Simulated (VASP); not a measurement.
Level of theory: PBEsol GGA, VASP's PBE PAW potentials (set 64) (plane waves; VASP).

VASP input:

KPOINTS:
```
K-points
0
G
5 5 5
0 0 0
```

### INCAR
```
SYSTEM = CsSbF6
LREAL = .FALSE.   # projection in real space or not
ISIF = 2
EDIFF = 1E-6
ALGO = Normal   # blocked Davidson
LCHARG = .FALSE.
LWAVE = .FALSE.
ISMEAR = 0
GGA = PS   # PBEsol
NELM = 100   # most electronic steps
PREC = Accurate
ENCUT = 400   # plane-wave cut-off (eV)
LMAXMIX = 4   # l cut-off of mixed one-centre charges
LASPH = .TRUE.
SIGMA = 0.01
```

File POSCAR:
```
CsSbF6
1
    3.9135150000     2.2594690000     2.6796430000
   -3.9135150000     2.2594690000     2.6796430000
    0.0000000000    -4.5189380000     2.6796430000
Cs Sb F
1 1 6
Direct
  0.5000000000   0.5000000000   0.5000000000
  0.0000000000   0.0000000000   0.0000000000
  0.6955700000   0.0781900000   0.8108400000
  0.3044300000   0.9218100000   0.1891600000
  0.8108400000   0.6955700000   0.0781900000
  0.1891600000   0.3044300000   0.9218100000
  0.0781900000   0.8108400000   0.6955700000
  0.9218100000   0.1891600000   0.3044300000
```

POTCAR, in this order: Cs_sv Sb F (PBE.64 set). Program: vasp_std.

Output

**OSZICAR**
```
       N       E                     dE             d eps       ncg     rms          rms(c)
DAV:   1     0.421725791476E+03    0.42173E+03   -0.25862E+04  1534   0.125E+03
DAV:   2    -0.140467171950E+02   -0.43577E+03   -0.42885E+03  1891   0.328E+02
DAV:   3    -0.415787030484E+02   -0.27532E+02   -0.27469E+02  1788   0.956E+01
DAV:   4    -0.418760105653E+02   -0.29731E+00   -0.29696E+00  1883   0.108E+01
DAV:   5    -0.418812106589E+02   -0.52001E-02   -0.51984E-02  1803   0.136E+00    0.143E+01
DAV:   6    -0.381874965908E+02    0.36937E+01   -0.14312E+01  1755   0.233E+01    0.760E+00
DAV:   7    -0.381023352735E+02    0.85161E-01   -0.88603E-01  1876   0.523E+00    0.286E+00
DAV:   8    -0.380654533088E+02    0.36882E-01   -0.77363E-02  1915   0.215E+00    0.977E-01
DAV:   9    -0.380658682776E+02   -0.41497E-03   -0.18527E-02  1940   0.931E-01    0.195E-01
DAV:  10    -0.380662567789E+02   -0.38850E-03   -0.30728E-03  1859   0.367E-01    0.136E-01
DAV:  11    -0.380664201973E+02   -0.16342E-03   -0.28986E-04  1852   0.116E-01    0.514E-02
DAV:  12    -0.380664617573E+02   -0.41560E-04   -0.37563E-05  1794   0.379E-02    0.551E-03
DAV:  13    -0.380664653169E+02   -0.35596E-05   -0.62951E-06  1708   0.147E-02    0.846E-03
DAV:  14    -0.380664656435E+02   -0.32665E-06   -0.42766E-07  1356   0.552E-03
   1 F= -.38066466E+02 E0= -.38066466E+02  d E =-.602070E-15
```

OUTCAR:
```
------------------------ aborting loop because EDIFF is reached ----------------------------------------
  FORCE on cell =-STRESS in cart. coord.  units (eV):
  Direction    XX          YY          ZZ          XY          YZ          ZX
  --------------------------------------------------------------------------------------
  Total       -5.4177320     -5.4177323     -5.2452097      0.0000000      0.0000000     -0.0000000
  in kB      -61.0557429    -61.0557462    -59.1114838      0.0000002      0.0000000     -0.0000000
  external PRESSURE =     -60.4076576 kB  Pullay stress =       0.0000000 kB
  volume of cell :      142.17
      direct lattice vectors                 reciprocal lattice vectors
     3.913515000  2.259469000  2.679643000     0.127762382  0.073763644  0.124394680
    -3.913515000  2.259469000  2.679643000    -0.127762382  0.073763644  0.124394680
     0.000000000 -4.518938000  2.679643000     0.000000000 -0.147527288  0.124394680
 POSITION                                       TOTAL-FORCE (eV/Angst)
 -----------------------------------------------------------------------------------
      0.00000      0.00000      4.01946         0.000000      0.000000      0.000000
      0.00000      0.00000      0.00000         0.000000      0.000000      0.000000
      2.41613     -1.91585      4.24616        -0.250894      0.074427     -0.197373
     -2.41613      1.91585      3.79277         0.250894     -0.074427      0.197373
      0.45111      3.05035      4.24616         0.060991     -0.254494     -0.197373
     -0.45111     -3.05035      3.79277        -0.060991      0.254494      0.197373
     -2.86724     -1.13450      4.24616         0.189903      0.180067     -0.197373
      2.86724      1.13450      3.79277        -0.189903     -0.180067      0.197373
 -----------------------------------------------------------------------------------
    total drift:                               -0.000000     -0.000000      0.000000
  FREE ENERGIE OF THE ION-ELECTRON SYSTEM (eV)
  ---------------------------------------------------
  free  energy   TOTEN  =       -38.0664656435 eV

  energy  without entropy=      -38.0664656435  energy(sigma->0) =      -38.06646564
```
(Selected blocks of OUTCAR.)

**OUTCAR**
```
 val. band max:       -2.6806701891   @ k =   0.4000   0.0000   0.0000

 cond. band min:       2.7016353705   @ k =   0.0000   0.0000   0.0000


 Fermi energy:        -2.6288704556

 k-point     1 :       0.0000    0.0000    0.0000
  band No.  band energies     occupation
      1     -23.6957      2.00000
      2     -22.7165      2.00000
      3     -22.6819      2.00000
      4     -22.6819      2.00000
      5     -22.1034      2.00000
      6     -22.1034      2.00000
      7     -18.8442      2.00000
      8      -9.3108      2.00000
      9      -6.3605      2.00000
     10      -6.3605      2.00000
     11      -6.2053      2.00000
     12      -5.7049      2.00000
     13      -5.4546      2.00000
     14      -5.4546      2.00000
     15      -4.4610      2.00000
     16      -4.4610      2.00000
     17      -4.1152      2.00000
     18      -3.8176      2.00000
     19      -3.8176      2.00000
     20      -3.3649      2.00000
     21      -3.2777      2.00000
     22      -3.2777      2.00000
     23      -3.2377      2.00000
     24      -3.0631      2.00000
     25      -3.0631      2.00000
     26      -2.9567      2.00000
     27      -2.9567      2.00000
     28      -2.7413      2.00000
     29       2.7016      0.00000
     30       7.5665      0.00000
     31       8.0279      0.00000
     32       8.0279      0.00000
     33       8.5186      0.00000

 k-point     2 :       0.2000    0.0000    0.0000
  band No.  band energies     occupation
      1     -23.6802      2.00000
      2     -22.7314      2.00000
      3     -22.6946      2.00000
      4     -22.6786      2.00000
      5     -22.1065      2.00000
      6     -22.1007      2.00000
      7     -18.8435      2.00000
      8      -9.3155      2.00000
      9      -6.3003      2.00000
     10      -6.2859      2.00000
     11      -6.1862      2.00000
     12      -5.7904      2.00000
     13      -5.5649      2.00000
     14      -5.5449      2.00000
     15      -4.4313      2.00000
...
```

At this cut-off the stress carries a Pulay error, which pulls relaxed volumes low. Unless said otherwise, spin-orbit coupling is left out, though it shifts the bands of the heavy elements here.

The structure comes from a computed database's CsSbF6 entry (R-3); how it stands against other phases isn't given here. The cell was not relaxed at this level. The run is one of a series of settings (GGA = PS, POTCAR Cs_sv Sb F (PBE.64 set) against the base run), some of them coarse on purpose.
